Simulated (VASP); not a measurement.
VASP runs on ZnSnP₂ (space group I-42d) share one base input (PBE GGA, plane waves, VASP's PBE PAW potentials (set 64)) and change the settings named in each case.

KPOINTS:
```
Automatic
0
gamma
  4 4 4
0 0 0
```

### INCAR
```
ALGO=Normal
EDIFF=1E-6
ENCUT=300
GGA=PE
ISIF=2
ISMEAR=0
LASPH=.True.
LCHARG=.False.
LMAXMIX=4
LREAL=.False.
LWAVE=.False.
NELM=100
PREC=Accurate
SIGMA=0.01
SYSTEM=ZnSnP2
```

**POSCAR**
```
ZnSnP2
1.0
 -2.8525520000   2.8525520000   5.7199240000
  2.8525520000  -2.8525520000   5.7199240000
  2.8525520000   2.8525520000  -5.7199240000
Zn Sn P
2 2 4
Cart
 -0.0000000000   2.8525520000   2.8599620000
  0.0000000000   0.0000000000   0.0000000000
  2.8525520000   0.0000000000   2.8599620000
  0.0000000000   0.0000000000   5.7199240000
  1.3043008765   1.4262760000   1.4299810000
 -1.4262760000   1.5482511235   4.2899430000
  1.5482511235   1.4262760000   7.1499050000
  4.2788280000   1.3043008765  -1.4299810000
```

POTCAR, in this order: Zn Sn_d P (PBE.64 set). Program: vasp_std.

```tsv
change	E(σ→0) (eV/atom)	pressure (GPa)	largest force (eV/Å)	gap on the mesh (eV)
base run	-4.1301	-0.31	0.016	0.69
GGA removed, POTCAR Zn Sn_d P (LDA.64 set)	-4.7594	-4.75	0.080	0.52
GGA_COMPAT = .FALSE., LNONCOLLINEAR = .TRUE., LSORBIT = .TRUE., MAGMOM = 0.0 0.0 0.0 0.0 0.0 0.0 0.0 0.0 0.0 0.0 0.0 0.0 0.0 0.0 0.0 0.0 0.0 0.0 0.0 0.0 0.0 0.0 0.0 0.0, program vasp_ncl	-4.1435	-0.33	0.015	0.66
KPOINTS 6×6×6 Γ-centred mesh	-4.1316	-0.29	0.021	0.69
```
 Energies of different potentials or functionals have different zeros.

The structure comes from a computed database's ZnSnP2 entry; how it stands against other phases isn't given here. The cell was not relaxed at this level, and all runs share the same lattice and positions.
